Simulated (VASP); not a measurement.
# Ba2SO (R-3m) in VASP: single point with LDA

Aim: the single point of Ba2SO with LDA.

Program: VASP 6.6.1. These are calculated values, not measurements. Logs are shortened: lines on timing, memory, paths and dates and some standing lists are left out, and cuts for length are marked.

### Step 1. The cell of the first run

The structure is trigonal, space group R-3m (No. 166). The conventional cell has a = 4.206 Å, b = 4.206 Å, c = 20.849 Å, α = 90.00°, β = 90.00°, γ = 120.00°. O (site symmetry -3m) has 6 Ba at 2.86 Å within 3.8 Å. Within 4.3 Å of S (site symmetry -3m) lie 6 Ba at 3.13 Å and 6 S at 4.21 Å and 6 O at 4.24 Å. Ba (site symmetry 3m) has 3 O at 2.86 Å and 3 S at 3.13 Å and 3 Ba at 3.87 Å within 3.9 Å.

### Step 2. Single point, LDA

File INCAR:

```
PREC = Accurate
ENCUT = 600
EDIFF = 1E-6
ISMEAR = 0
SIGMA = 0.01
LREAL = False
LASPH = True
NELM = 120
ALGO = Normal
ISIF = 2
LWAVE = False
LCHARG = True
GGA = CA
LELF = True
LVHAR = True
NBANDS = 24
GGA_COMPAT = False
```

File KPOINTS:

```
regular mesh
0
Gamma
  4 4 4
```

File POSCAR:

```
Ba2SO
1.0
    2.1028714388      1.2140933912      6.9497273682
   -2.1028714388      1.2140933912      6.9497273682
    0.0000000000     -2.4281867825      6.9497273682
O S Ba
1 1 2
Direct
    1.0000000000      0.0000000000      0.0000000000
    0.5000000000      0.5000000000      0.5000000000
    0.2611685109      0.2611685109      0.2611685109
    0.7388314891      0.7388314891      0.7388314891
```

Potentials or basis: VASP PAW LDA potentials, release 64 (O, S, Ba_sv).

Command:

```bash
cat potpaw_LDA.64/O/POTCAR potpaw_LDA.64/S/POTCAR potpaw_LDA.64/Ba_sv/POTCAR > POTCAR
mpirun -np 1 vasp_std > vasp.out
```

OUTCAR:

```text
PREC = Accurate
   ENCUT = 600
   EDIFF = 1E-6
   ISMEAR = 0
   LREAL = False
   LASPH = True
   NELM = 120
   ISIF = 2
   GGA = CA

 ion  position               nearest neighbor table
   1  0.000  0.000  0.000-   4 2.86   3 2.86   4 2.86   4 2.86   3 2.86   3 2.86
   2  0.500  0.500  0.500-   3 3.13   4 3.13   3 3.13   3 3.13   4 3.13   4 3.13
   3  0.261  0.261  0.261-   1 2.86   1 2.86   1 2.86   2 3.13   2 3.13   2 3.13   4 3.87   4 3.87
                             4 3.87   4 4.63   4 4.63   4 4.63
   4  0.739  0.739  0.739-   1 2.86   1 2.86   1 2.86   2 3.13   2 3.13   2 3.13   3 3.87   3 3.87
                             3 3.87   3 4.63   3 4.63   3 4.63

  LATTYP: Found a trigonal (rhomboedric) cell.
 ALAT       =     7.3617118623
 COS(alpha) =     0.8368083963

  Lattice vectors:

 A1 = (   2.1028714388,   1.2140933912,   6.9497273682)
 A2 = (  -2.1028714388,   1.2140933912,   6.9497273682)
 A3 = (   0.0000000000,  -2.4281867825,   6.9497273682)

Analysis of symmetry for initial positions (statically):
=====================================================================
 Subroutine PRICEL returns:
 Original cell was already a primitive cell.

 Routine SETGRP: Setting up the symmetry group for a
 trigonal (rhombohedral) supercell.

 Subroutine GETGRP returns: Found 12 space group operations
 (whereof 12 operations were pure point group operations)
 out of a pool of 12 trial point group operations.

The static configuration has the point symmetry D_3d.

Analysis of symmetry for dynamics (positions and initial velocities):
=====================================================================
 Subroutine PRICEL returns:
 Original cell was already a primitive cell.

 Routine SETGRP: Setting up the symmetry group for a
 trigonal (rhombohedral) supercell.

 Subroutine GETGRP returns: Found 12 space group operations
 (whereof 12 operations were pure point group operations)
 out of a pool of 12 trial point group operations.

The dynamic configuration has the point symmetry D_3d.

 Subroutine INISYM returns: Found 12 space group operations
 (whereof 12 operations are pure point group operations),
 and found     1 'primitive' translations

----------------------------------------------------------------------------------------

                                     Primitive cell

  volume of cell :     106.4594

  direct lattice vectors                    reciprocal lattice vectors
     2.102871439  1.214093391  6.949727368     0.237770123  0.137276644  0.047963512
    -2.102871439  1.214093391  6.949727368    -0.237770123  0.137276644  0.047963512
     0.000000000 -2.428186783  6.949727368     0.000000000 -0.274553289  0.047963512

  length of vectors
     7.361711862  7.361711862  7.361711862     0.278711332  0.278711332  0.278711332

  position of ions in fractional coordinates (direct lattice)
     0.000000000  0.000000000  0.000000000
     0.500000000  0.500000000  0.500000000
     0.261168511  0.261168511  0.261168511
     0.738831489  0.738831489  0.738831489

  ion indices of the primitive-cell ions
   primitive index   ion index
                 1           1
                 2           2
                 3           3
                 4           4

----------------------------------------------------------------------------------------

 KPOINTS: regular mesh

Automatic generation of k-mesh.
 Grid dimensions read from file:
 generate k-points for:    4    4    4

 Generating k-lattice:

  Cartesian coordinates                     Fractional coordinates (reciprocal lattice)
     0.059442531  0.034319161  0.011990878     0.250000000  0.000000000 -0.000000000
    -0.059442531  0.034319161  0.011990878     0.000000000  0.250000000 -0.000000000
     0.000000000 -0.068638322  0.011990878    -0.000000000 -0.000000000  0.250000000

  Length of vectors
     0.069677833  0.069677833  0.069677833

  Shift w.r.t. Gamma in fractional coordinates (k-lattice)
     0.000000000  0.000000000  0.000000000

 Subroutine IBZKPT returns following result:
 ===========================================

 Found     13 irreducible k-points:

 Following reciprocal coordinates:
            Coordinates               Weight
  0.000000  0.000000  0.000000      1.000000
  0.250000  0.000000  0.000000      6.000000
  0.500000  0.000000  0.000000      3.000000
  0.250000  0.250000  0.000000      6.000000
  0.500000  0.250000  0.000000     12.000000
 -0.250000  0.250000  0.000000      6.000000
  0.500000  0.500000  0.000000      3.000000
  0.250000  0.250000  0.250000      2.000000
  0.500000  0.250000  0.250000      6.000000
 -0.250000  0.250000  0.250000      6.000000
  0.500000  0.500000  0.250000      6.000000
 -0.250000  0.500000  0.250000      6.000000
  0.500000  0.500000  0.500000      1.000000
   k-points           NKPTS =     13   k-points in BZ     NKDIM =     13   number of bands    NBANDS=     24
   number of dos      NEDOS =    301   number of ions     NIONS =      4
   total plane-waves  NPLWV = 216000
   dimension x,y,z NGX =    60 NGY =   60 NGZ =   60
   dimension x,y,z NGXF=   120 NGYF=  120 NGZF=  120
   ions per type =               1   1   2
   NGX,Y,Z   is equivalent  to a cutoff of  13.55, 13.55, 13.55 a.u.
   NGXF,Y,Z  is equivalent  to a cutoff of  27.10, 27.10, 27.10 a.u.
 SYSTEM =  unknown system
   PREC   = accura    normal or accurate (medium, high low for compatibility)
   ISTART =      0    job   : 0-new  1-cont  2-samecut
   ICHARG =      2    charge: 1-file 2-atom 10-const
   ISPIN  =      1    spin polarized calculation?
   LNONCOLLINEAR =      F non collinear calculations
   LSORBIT =      F    spin-orbit coupling
   LASPH  =      T    aspherical Exc in radial PAW
   ENCUT  =  600.0 eV  44.10 Ry    6.64 a.u.  14.70 14.70 14.70*2*pi/ulx,y,z
   NELM   =    120;   NELMIN=  2; NELMDL= -5     # of ELM steps
   EDIFF  = 0.1E-05   stopping-criterion for ELM
   LREAL  =      F    real-space projection
   EDIFFG = 0.1E-04   stopping-criterion for IOM
   NSW    =      0    number of steps for IOM
   IBRION =     -1    ionic relax: 0-MD 1-quasi-New 2-CG
   NFREE  =      0    steps in history (QN), initial steepest desc. (CG)
   ISIF   =      2    stress and relaxation
   ISYM   =      2    0-nonsym 1-usesym 2-fastsym
   POTIM  = 0.5000    time-step for ionic-motion
   TEBEG  =    0.0;   TEEND  =   0.0 temperature during run
   PSTRESS=    0.0 pullay stress
   NELECT =      32.0000    total number of electrons
   NUPDOWN=      -1.0000    fix difference up-down
   EMIN   =  10.00;   EMAX   =-10.00  energy-range for DOS
   EFERMI =   0.00;   METHOD = LEGACY
   ISMEAR =     0;   SIGMA  =   0.01  broadening in eV -4-tet -1-fermi 0-gaus
   EFERMI_NEDOS =   21; number of points for ismear=-14 and -15
   IALGO  =     38    algorithm
   IMIX   =      4    mixing-type and parameters
     AMIX     =   0.40;   BMIX     =  1.00
     AMIX_MAG =   1.60;   BMIX_MAG =  1.00
  volume/ion in A,a.u.               =      26.61       179.61
  Fermi-wavevector in a.u.,A,eV,Ry     =   1.096639  2.072347 16.362588  1.202616
  Thomas-Fermi vector in A             =   2.232984
   LORBIT       =      0    0 simple, 1 ext, 2 COOP (PROOUT), +10 PAW based schemes
   GGA     = CA    functional components
   LHFCALC =     F    Hartree Fock is set to
   AEXX    =    0.0000 exact exchange contribution
   IVDW    =     0    specifies the selected vdW correction
   LEPSILON=     F    determine dielectric tensor
   LRPA    =     F    only Hartree local field effects (RPA)
 non-spin polarized calculation
 Gauss-broadening in eV      SIGMA  =   0.01
  energy-cutoff  :      600.00
  volume of cell :      106.46
 maximum number of plane-waves:      3591
 NGX is ok and might be reduce to    60
   NGX = 29   NGY = 29   NGZ = 29

 number of electron      32.0000001 magnetization

 Free energy of the ion-electron system (eV)
  ---------------------------------------------------
  ext. energy  EPLUGINS =         0.00000000
  ---------------------------------------------------
  free energy    TOTEN  =       -23.93357614 eV

  energy without entropy =      -23.93357614  energy(sigma->0) =      -23.93357614

 E-fermi :   1.6139     XC(G=0):  -9.4889

 val. band max:        1.5309529651   @ k =   0.0000   0.0000   0.0000
 cond. band min:       3.3019666618   @ k =   0.5000   0.5000   0.0000
 fundamental gap:      1.7710136968
 Fermi energy:         1.6139019114

 k-point     1 :       0.0000    0.0000    0.0000
  band No.  band energies     occupation
      1     -24.5241      2.00000
      2     -24.3671      2.00000
      3     -13.4887      2.00000
      4     -10.4910      2.00000
      5      -9.4736      2.00000
      6      -9.4736      2.00000
[... 16 lines left out ...]
     23       7.0038      0.00000
     24       8.0285      0.00000

 k-point     2 :       0.2500    0.0000    0.0000
  band No.  band energies     occupation
      1     -24.4659      2.00000
      2     -24.3530      2.00000
      3     -13.5255      2.00000
      4     -10.4714      2.00000
      5      -9.9465      2.00000
      6      -9.5973      2.00000
[... 16 lines left out ...]
     23       7.5325      0.00000
     24       8.1611      0.00000

 k-point     3 :       0.5000    0.0000    0.0000
  band No.  band energies     occupation
      1     -24.3905      2.00000
      2     -24.3549      2.00000
      3     -13.5897      2.00000
      4     -10.5090      2.00000
      5      -9.9563      2.00000
      6      -9.7111      2.00000
[... 16 lines left out ...]
     23       8.7232      0.00000
     24       9.3648      0.00000
[... 217 lines left out ...]
 k-point    12 :      -0.2500    0.5000    0.2500
  band No.  band energies     occupation
      1     -24.3918      2.00000
      2     -24.3537      2.00000
      3     -13.5834      2.00000
      4     -10.6232      2.00000
      5     -10.0171      2.00000
      6      -9.6498      2.00000
[... 16 lines left out ...]
     23       8.6050      0.00000
     24       8.8944      0.00000

 k-point    13 :       0.5000    0.5000    0.5000
  band No.  band energies     occupation
      1     -24.5053      2.00000
      2     -24.3869      2.00000
      3     -13.4692      2.00000
      4     -10.3825      2.00000
      5      -9.6656      2.00000
      6      -9.4654      2.00000
[... 16 lines left out ...]
     23       6.6967      0.00000
     24       6.8833      0.00000

------------------------ aborting loop because EDIFF is reached ----------------------------------------

  FORCE on cell =-STRESS in cart. coord.  units (eV):
  Direction    XX          YY          ZZ          XY          YZ          ZX
  --------------------------------------------------------------------------------------
  -------------------------------------------------------------------------------------
  Total       -1.8013483     -1.8013483     -1.8086744     -0.0000000      0.0000000      0.0000000
  in kB      -27.1096826    -27.1096826    -27.2199378     -0.0000000      0.0000000      0.0000000
  external PRESSURE =     -27.1464343 kB  Pullay stress =       0.0000000 kB

 VOLUME and BASIS-vectors are now :
 -----------------------------------------------------------------------------
  energy-cutoff  :      600.00
  volume of cell :      106.46
      direct lattice vectors                 reciprocal lattice vectors
     2.102871439  1.214093391  6.949727368     0.237770123  0.137276644  0.047963512
    -2.102871439  1.214093391  6.949727368    -0.237770123  0.137276644  0.047963512
     0.000000000 -2.428186783  6.949727368     0.000000000 -0.274553289  0.047963512

 POSITION                                       TOTAL-FORCE (eV/Angst)
 -----------------------------------------------------------------------------------
      0.00000      0.00000      0.00000         0.000000      0.000000      0.000000
      0.00000     -0.00000     10.42459        -0.000000      0.000000      0.000000
      0.00000     -0.00000      5.44515         0.000000      0.000000     -0.083797
      0.00000     -0.00000     15.40403         0.000000     -0.000000      0.083797
 -----------------------------------------------------------------------------------
    total drift:                               -0.000000     -0.000000     -0.000000

  FREE ENERGIE OF THE ION-ELECTRON SYSTEM (eV)
  ---------------------------------------------------
  free  energy   TOTEN  =       -23.9335761434 eV

  energy  without entropy=      -23.9335761434  energy(sigma->0) =      -23.93357614
```

Wall time 1.7 min (1 thread of Intel Xeon 8481C, shared host); peak memory 0.38 GiB.

Results:

```yaml
Free_energy: -23.9336 eV
Pressure: -2.7 GPa
Largest_force: 0.084 eV/Å
Band_gap_on_the_k_mesh: 1.77 eV (least direct gap 1.90 eV)
```

Forces on the atoms (eV/Å):
```
O    0.000  0.000  0.000
S    0.000  0.000  0.000
Ba   0.000  0.000 -0.084
Ba   0.000  0.000  0.084
```

Caveat: the k points lie up to 0.44 Å⁻¹ apart; spin-orbit coupling is left out, which moves the levels of the heavy elements. A k mesh can miss the band edges.
